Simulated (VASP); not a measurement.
All values below come from LDA (Ceperley-Alder, Perdew-Zunger), VASP's LDA PAW potentials (set 64) (plane waves; VASP).

Input for VASP

File KPOINTS:
```
kpoints
0
gamma
7 7 5
0 0 0
```

File POSCAR:
```
HgTe
1
    4.6106498443     0.0000000000     0.0000000000
    0.0000000000     4.6106498443     0.0000000000
    0.0000000000     0.0000000000     6.3390824955
Hg Te
2 2
Direct
  0.0000000000   0.0000000000   0.0000000000
  0.5000000000   0.5000000000   0.5000000000
  0.5000000000   0.0000000000   0.2500000000
  0.0000000000   0.5000000000   0.7500000000
```

**INCAR**
```
! general
SYSTEM               =  HgTe
PREC                 =  Accurate
ENCUT                =  500   ! plane-wave cut-off (eV)
LREAL                =  .False.   ! projection in real space or not
LASPH                =  .True.

! electronic loop
EDIFF                =  1E-6
NELM                 =  100   ! most electronic steps
ALGO                 =  Normal   ! blocked Davidson
LMAXMIX              =  6

! smearing
ISMEAR               =  1   ! Methfessel-Paxton
SIGMA                =  0.1

! ions
IBRION               =  2
NSW                  =  30
ISIF                 =  3   ! ions, shape and volume
EDIFFG               =  -0.01   ! ionic stop

! output
LWAVE                =  .False.
LCHARG               =  .False.

! other
LATTICE_CONSTRAINTS  =  .FALSE. .FALSE. .TRUE.
```

POTCAR, in this order: Hg Te (LDA.64 set). Program: vasp_std.

Output

### OSZICAR
```
       N       E                     dE             d eps       ncg     rms          rms(c)
DAV:   1     0.235831927443E+03    0.23583E+03   -0.15647E+04  1320   0.138E+03
DAV:   2     0.236440149321E+01   -0.23347E+03   -0.22728E+03  1458   0.315E+02
DAV:   3    -0.103542191024E+02   -0.12719E+02   -0.12664E+02  1548   0.741E+01
DAV:   4    -0.105269269916E+02   -0.17271E+00   -0.17264E+00  1654   0.804E+00
DAV:   5    -0.105288056435E+02   -0.18787E-02   -0.18786E-02  1592   0.847E-01    0.113E+01
DAV:   6    -0.100983726872E+02    0.43043E+00   -0.11571E+00  1410   0.127E+01    0.853E+00
DAV:   7    -0.100789195771E+02    0.19453E-01   -0.38379E-01  1398   0.377E+00    0.276E+00
DAV:   8    -0.100710012893E+02    0.79183E-02   -0.53033E-02  1404   0.249E+00    0.909E-01
DAV:   9    -0.100708865286E+02    0.11476E-03   -0.44049E-03  1518   0.690E-01    0.288E-01
DAV:  10    -0.100707420912E+02    0.14444E-03   -0.54124E-04  1498   0.230E-01    0.518E-02
DAV:  11    -0.100707443902E+02   -0.22990E-05   -0.23209E-04  1386   0.134E-01    0.526E-02
DAV:  12    -0.100707413628E+02    0.30274E-05   -0.14165E-05  1476   0.344E-02    0.447E-02
DAV:  13    -0.100707384460E+02    0.29168E-05   -0.11059E-05  1422   0.242E-02    0.190E-02
DAV:  14    -0.100707384409E+02    0.51168E-08   -0.19151E-06   762   0.118E-02
   1 F= -.10070738E+02 E0= -.10070755E+02  d E =-.100707E+02
```

OUTCAR:
```
------------------------ aborting loop because EDIFF is reached ----------------------------------------
  FORCE on cell =-STRESS in cart. coord.  units (eV):
  Direction    XX          YY          ZZ          XY          YZ          ZX
  --------------------------------------------------------------------------------------
  Total       -0.3491831     -0.3491831     -0.0063193      0.0000000      0.0000000      0.0000000
  in kB       -4.1515767     -4.1515767     -0.0751327      0.0000000      0.0000000      0.0000000
  external PRESSURE =      -2.7927620 kB  Pullay stress =       0.0000000 kB
  volume of cell :      134.76
      direct lattice vectors                 reciprocal lattice vectors
     4.610649844  0.000000000  0.000000000     0.216889166  0.000000000  0.000000000
     0.000000000  4.610649844  0.000000000     0.000000000  0.216889166  0.000000000
     0.000000000  0.000000000  6.339082495     0.000000000  0.000000000  0.157751536
 POSITION                                       TOTAL-FORCE (eV/Angst)
 -----------------------------------------------------------------------------------
      0.00000      0.00000      0.00000         0.000000      0.000000     -0.000000
      2.30532      2.30532      3.16954        -0.000000      0.000000      0.000000
      2.30532      0.00000      1.58477        -0.000000     -0.000000     -0.000000
      0.00000      2.30532      4.75431        -0.000000     -0.000000     -0.000000
 -----------------------------------------------------------------------------------
    total drift:                                0.000000      0.000000      0.000000
  FREE ENERGIE OF THE ION-ELECTRON SYSTEM (eV)
  ---------------------------------------------------
  free  energy   TOTEN  =       -10.0707384409 eV

  energy  without entropy=      -10.0707895853  energy(sigma->0) =      -10.07075549

 reached required accuracy - stopping structural energy minimisation
```
(Selected blocks of OUTCAR.)

The compound is HgTe in the zinc blende structure. This cell is a film held at an in-plane strain of +1 % and +1 %.
